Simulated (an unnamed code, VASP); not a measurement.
# LaFeO2: VASP beside the unnamed code

```
La Fe O
1.0
     4.08404   -0.01166    0.01062
    -0.01166    4.06280    0.01345
     0.00924    0.01171    3.53270
La Fe O
1 1 2
Direct
  0.49226 0.46457 0.55329
  0.00214 0.98149 0.05035
  0.52745 0.97796 0.98445
  0.04569 0.47711 0.02565
```

Alike in both runs: task single point; functional r2SCAN; k mesh 5 × 5 × 5; no spin polarisation; Hubbard terms Fe d U = 2.59 eV, J = 0.56 eV.

|  | VASP | unnamed code |
| --- | --- | --- |
| version | VASP 6.6.1 | unnamed code |
| potentials or method | VASP PAW PBE potentials, release 64 (La, Fe, O) | PAW plane waves |
| plane-wave cutoff (eV) | 520 | 500 |
| occupations | fermi-dirac, width 0.1 eV | fermi-dirac |
| valence electrons in the cell | 31 | 39 |

```csv
,VASP,unnamed code,unnamed code less VASP
pressure (GPa),-13.5,-13.2,+0.30
largest component of the traceless stress (GPa),1.31,1.19,-0.121
rms of the force components (eV/Å),0.479,0.467,-0.0111
```

The programs project onto different local orbitals, so the same U acts differently. Atom by atom the forces differ by 0.023 eV/Å (rms over components). The two sets of potentials don't hold the same shells in valence. The unnamed code warned: «filled_band_counts_differ_across_k_points».

Caveats: the PAW data sets were made with another functional, which shifts forces and pressure a little (VASP); an odd number of electrons without spin polarisation forces a metal; a magnetic or distorted state may lie lower; the run has no spin polarisation; U without spin polarisation on a metal has little footing. The runs have no spin-orbit coupling, so splittings on La are missing. Spin polarisation is off, so any magnetic state and its effect on volume and gap are missing.
